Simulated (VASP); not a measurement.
Here is the system:

```
AuCu3
1.0
    3.66392     0.00000     0.00000
    0.00000     3.66392     0.00000
    0.00000     0.00000     3.66392
Cu Au
3 1
Cartesian
  0.00000   1.83196   1.83196
  1.83196   0.00000   1.83196
  1.83196   1.83196   0.00000
  0.00000   0.00000   0.00000
```

Method: MS2 meta-GGA, VASP's PBE PAW potentials (set 64) (plane waves; VASP). Settings: 520 eV cut-off, 8×8×8 Γ-centred mesh, first-order Methfessel-Paxton smearing of 0.10 eV, potentials Cu Au.

Give the stress tensor in GPa (positive for a compressed cell).

```
5.95  0.00  0.00
0.00  5.95  0.00
0.00  0.00  5.95
```
The pressure is its mean diagonal, 5.95 GPa.

The compound is Cu3Au in the L1_2 structure. This cell is one point of a volume scan, at 0.97 of the reference volume.
